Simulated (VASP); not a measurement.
# Sr2CuO2F (R-3m) in VASP: single point with PBEsol

Aim: the single point of Sr2CuO2F with PBEsol.

Everything below comes from runs of VASP 6.6.1. Logs are shortened: lines on timing, memory, paths and dates and some standing lists are left out, and cuts for length are marked.

**1. The cell of the first run**

Symmetry: R-3m, No. 166, trigonal system. The conventional cell has a = 3.905 Å, b = 3.905 Å, c = 24.534 Å, α = 90.00°, β = 90.00°, γ = 120.00°. Within 3.1 Å of Sr (site symmetry 3m) lie 3 O at 2.36 Å and 3 F at 2.77 Å. Cu (site symmetry -3m) has 2 O at 1.79 Å within 2.4 Å. Within 3.7 Å of F (site symmetry -3m) lie 6 Sr at 2.77 Å and 6 O at 3.22 Å. Within 2.4 Å of O (site symmetry 3m) lie 1 Cu at 1.79 Å and 3 Sr at 2.36 Å.

**2. Single point, PBEsol**

Input file INCAR:

```
SYSTEM = Sr2CuO2F
PREC = Accurate
ENCUT = 520
EDIFF = 1E-7
ISMEAR = 0
SIGMA = 0.01
LREAL = .False.
LASPH = .True.
NELM = 60
ALGO = Normal
ISIF = 2
LWAVE = .False.
LCHARG = .False.
GGA = PS
NBANDS = 34
```

Input file KPOINTS:

```
Automatic mesh
0
Gamma
  8 8 8
  0 0 0
```

Input file POSCAR:

```
Sr2CuO2F
1.0
    1.9527081200      1.1273965587      8.1779767534
   -1.9527081200      1.1273965587      8.1779767534
    0.0000000000     -2.2547931175      8.1779767534
Sr Cu F O
2 1 1 2
Direct
    0.2676050550      0.2676050550      0.2676050550
    0.7323949450      0.7323949450      0.7323949450
    0.5000000000      0.5000000000      0.5000000000
    0.0000000000      0.0000000000      0.0000000000
    0.4270015662      0.4270015662      0.4270015662
    0.5729984338      0.5729984338      0.5729984338
```

Potentials or basis: VASP PAW PBE potentials, release 64 (Sr_sv, Cu, F, O).

Launch:

```sh
$ cat potpaw_PBE.64/Sr_sv/POTCAR potpaw_PBE.64/Cu/POTCAR potpaw_PBE.64/F/POTCAR potpaw_PBE.64/O/POTCAR > POTCAR
$ mpirun -np 1 vasp_std > vasp.out
```

OUTCAR:

```text
SYSTEM = Sr2CuO2F
   PREC = Accurate
   ENCUT = 520
   EDIFF = 1E-7
   ISMEAR = 0
   LREAL = .False.
   LASPH = .True.
   NELM = 60
   ISIF = 2
   GGA = PS

 ion  position               nearest neighbor table
   1  0.268  0.268  0.268-   6 2.36   6 2.36   6 2.36   4 2.77   4 2.77   4 2.77   3 3.35   3 3.35
                             3 3.35   2 3.94   2 3.94   2 3.94
   2  0.732  0.732  0.732-   5 2.36   5 2.36   5 2.36   4 2.77   4 2.77   4 2.77   3 3.35   3 3.35
                             3 3.35   1 3.94   1 3.94   1 3.94
   3  0.500  0.500  0.500-   5 1.79   6 1.79   1 3.35   1 3.35   2 3.35   2 3.35   1 3.35   2 3.35

   4  0.000  0.000  0.000-   2 2.77   2 2.77   1 2.77   1 2.77   2 2.77   1 2.77
   5  0.427  0.427  0.427-   3 1.79   2 2.36   2 2.36   2 2.36
   6  0.573  0.573  0.573-   3 1.79   1 2.36   1 2.36   1 2.36

  LATTYP: Found a trigonal (rhomboedric) cell.
 ALAT       =     8.4831241758
 COS(alpha) =     0.8940275411

  Lattice vectors:

 A1 = (   1.9527081200,   1.1273965587,   8.1779767534)
 A2 = (  -1.9527081200,   1.1273965587,   8.1779767534)
 A3 = (   0.0000000000,  -2.2547931175,   8.1779767534)

Analysis of symmetry for initial positions (statically):
=====================================================================
 Subroutine PRICEL returns:
 Original cell was already a primitive cell.

 Routine SETGRP: Setting up the symmetry group for a
 trigonal (rhombohedral) supercell.

 Subroutine GETGRP returns: Found 12 space group operations
 (whereof 12 operations were pure point group operations)
 out of a pool of 12 trial point group operations.

The static configuration has the point symmetry D_3d.

Analysis of symmetry for dynamics (positions and initial velocities):
=====================================================================
 Subroutine PRICEL returns:
 Original cell was already a primitive cell.

 Routine SETGRP: Setting up the symmetry group for a
 trigonal (rhombohedral) supercell.

 Subroutine GETGRP returns: Found 12 space group operations
 (whereof 12 operations were pure point group operations)
 out of a pool of 12 trial point group operations.

The dynamic configuration has the point symmetry D_3d.

 Subroutine INISYM returns: Found 12 space group operations
 (whereof 12 operations are pure point group operations),
 and found     1 'primitive' translations

----------------------------------------------------------------------------------------

                                     Primitive cell
[... 102 lines left out ...]
   NSW    =      0    number of steps for IOM
   IBRION =     -1    ionic relax: 0-MD 1-quasi-New 2-CG
   NFREE  =      0    steps in history (QN), initial steepest desc. (CG)
   ISIF   =      2    stress and relaxation
   ISYM   =      2    0-nonsym 1-usesym 2-fastsym
   POTIM  = 0.5000    time-step for ionic-motion
   TEBEG  =    0.0;   TEEND  =   0.0 temperature during run
   PSTRESS=    0.0 pullay stress
   NELECT =      50.0000    total number of electrons
   NUPDOWN=      -1.0000    fix difference up-down
   EMIN   =  10.00;   EMAX   =-10.00  energy-range for DOS
   EFERMI =   0.00;   METHOD = LEGACY
   ISMEAR =     0;   SIGMA  =   0.01  broadening in eV -4-tet -1-fermi 0-gaus
   EFERMI_NEDOS =   21; number of points for ismear=-14 and -15
   IALGO  =     38    algorithm
   IMIX   =      4    mixing-type and parameters
     AMIX     =   0.40;   BMIX     =  1.00
     AMIX_MAG =   1.60;   BMIX_MAG =  1.00
  volume/ion in A,a.u.               =      18.00       121.49
  Fermi-wavevector in a.u.,A,eV,Ry     =   1.266371  2.393095 21.819618  1.603697
  Thomas-Fermi vector in A             =   2.399576
   LORBIT       =      0    0 simple, 1 ext, 2 COOP (PROOUT), +10 PAW based schemes
   GGA     = PS    functional components
   LHFCALC =     F    Hartree Fock is set to
   AEXX    =    0.0000 exact exchange contribution
   IVDW    =     0    specifies the selected vdW correction
   LEPSILON=     F    determine dielectric tensor
   LRPA    =     F    only Hartree local field effects (RPA)
 non-spin polarized calculation
 Gauss-broadening in eV      SIGMA  =   0.01
  energy-cutoff  :      520.00
  volume of cell :      108.02
 maximum number of plane-waves:      2940
   NGX = 31   NGY = 31   NGZ = 31

 number of electron      50.0000005 magnetization

 Free energy of the ion-electron system (eV)
  ---------------------------------------------------
  ext. energy  EPLUGINS =         0.00000000
  ---------------------------------------------------
  free energy    TOTEN  =       -34.96380975 eV

  energy without entropy =      -34.96380975  energy(sigma->0) =      -34.96380975

 E-fermi :   1.9987     XC(G=0):  -9.5066

 val. band max:        1.8852508797   @ k =   0.5000  -0.0000   0.0000
 cond. band min:       3.9542925084   @ k =   0.0000   0.0000   0.0000
 fundamental gap:      2.0690416286
 Fermi energy:         1.9987338061

 k-point     1 :       0.0000    0.0000    0.0000
  band No.  band energies     occupation
      1     -31.5975      2.00000
      2     -31.5672      2.00000
      3     -21.1745      2.00000
      4     -15.4605      2.00000
      5     -15.2288      2.00000
      6     -13.5024      2.00000
[... 877 lines left out ...]
     33       9.1985      0.00000
     34       9.6737      0.00000

 [... further k-points ...]

------------------------ aborting loop because EDIFF is reached ----------------------------------------

  FORCE on cell =-STRESS in cart. coord.  units (eV):
  Direction    XX          YY          ZZ          XY          YZ          ZX
  --------------------------------------------------------------------------------------
  -------------------------------------------------------------------------------------
  Total        0.3991447      0.3991447      0.5155452      0.0000000     -0.0000000      0.0000000
  in kB        5.9201095      5.9201095      7.6465617      0.0000000     -0.0000000      0.0000000
  external PRESSURE =       6.4955935 kB  Pullay stress =       0.0000000 kB

 VOLUME and BASIS-vectors are now :
 -----------------------------------------------------------------------------
  energy-cutoff  :      520.00
  volume of cell :      108.02
      direct lattice vectors                 reciprocal lattice vectors
     1.952708120  1.127396559  8.177976753     0.256054653  0.147833223  0.040759878
    -1.952708120  1.127396559  8.177976753    -0.256054653  0.147833223  0.040759878
     0.000000000 -2.254793118  8.177976753     0.000000000 -0.295666446  0.040759878

 POSITION                                       TOTAL-FORCE (eV/Angst)
 -----------------------------------------------------------------------------------
      0.00000     -0.00000      6.56540         0.000000     -0.000000      0.053266
      0.00000     -0.00000     17.96853         0.000000      0.000000     -0.053266
      0.00000     -0.00000     12.26697         0.000000      0.000000      0.000000
      0.00000      0.00000      0.00000        -0.000000      0.000000      0.000000
      0.00000     -0.00000     10.47603         0.000000      0.000000     -0.053035
      0.00000     -0.00000     14.05790         0.000000     -0.000000      0.053035
 -----------------------------------------------------------------------------------
    total drift:                                0.000000      0.000000     -0.000000

  FREE ENERGIE OF THE ION-ELECTRON SYSTEM (eV)
  ---------------------------------------------------
  free  energy   TOTEN  =       -34.9638097534 eV

  energy  without entropy=      -34.9638097534  energy(sigma->0) =      -34.96380975
```

OSZICAR:

```text
N       E                     dE             d eps       ncg     rms          rms(c)
DAV:   1     0.492829586230E+03    0.49283E+03   -0.23310E+04  4428   0.156E+03
DAV:   2     0.216914718130E+02   -0.47114E+03   -0.43489E+03  4898   0.402E+02
DAV:   3    -0.394389966954E+02   -0.61130E+02   -0.59714E+02  6604   0.142E+02
DAV:   4    -0.422703025761E+02   -0.28313E+01   -0.28112E+01  6800   0.281E+01
DAV:   5    -0.424257955965E+02   -0.15549E+00   -0.15538E+00  6888   0.509E+00    0.325E+01
DAV:   6    -0.390756716404E+02    0.33501E+01   -0.65672E+01  5938   0.103E+02    0.285E+01
DAV:   7    -0.349577011891E+02    0.41180E+01   -0.16819E+01  6208   0.681E+01    0.164E+01
DAV:   8    -0.350744978828E+02   -0.11680E+00   -0.33377E+00  7192   0.169E+01    0.302E+00
DAV:   9    -0.349536550436E+02    0.12084E+00   -0.50689E-01  7120   0.125E+01    0.570E-01
DAV:  10    -0.349621814701E+02   -0.85264E-02   -0.80639E-02  6312   0.191E+00    0.516E-01
DAV:  11    -0.349644899860E+02   -0.23085E-02   -0.16001E-02  6728   0.183E+00    0.315E-01
DAV:  12    -0.349637938457E+02    0.69614E-03   -0.44330E-03  6848   0.145E+00    0.906E-02
DAV:  13    -0.349637844607E+02    0.93850E-05   -0.88236E-04  6960   0.240E-01    0.258E-02
DAV:  14    -0.349638083265E+02   -0.23866E-04   -0.97674E-05  5066   0.620E-02    0.144E-02
DAV:  15    -0.349638097642E+02   -0.14378E-05   -0.89280E-06  7224   0.152E-02    0.108E-02
DAV:  16    -0.349638095959E+02    0.16834E-06   -0.38361E-06  6682   0.353E-02    0.285E-03
DAV:  17    -0.349638097414E+02   -0.14552E-06   -0.96838E-07  6110   0.564E-03    0.129E-03
DAV:  18    -0.349638097534E+02   -0.11981E-07   -0.13078E-08  3418   0.859E-04
   1 F= -.34963810E+02 E0= -.34963810E+02  d E =-.455048E-60
```

It took 17 min on 1 thread of Intel Xeon Platinum 8259CL at 2.50GHz (Skylake/Cascade Lake), shared host; peak memory 0.71 GiB.

What came out:

```
Free energy            : -34.9638 eV
Pressure               : 0.6 GPa
Largest force          : 0.053 eV/Å
Band gap on the k mesh : 2.07 eV (least direct gap 2.37 eV)
```

Forces on the atoms (eV/Å):
```
Sr   0.000  0.000  0.053
Sr   0.000  0.000 -0.053
Cu   0.000  0.000  0.000
F    0.000  0.000  0.000
O    0.000  0.000 -0.053
O    0.000  0.000  0.053
```

Caveat: the PAW data sets were made with another functional, which shifts forces and pressure a little. A k mesh can miss the band edges.
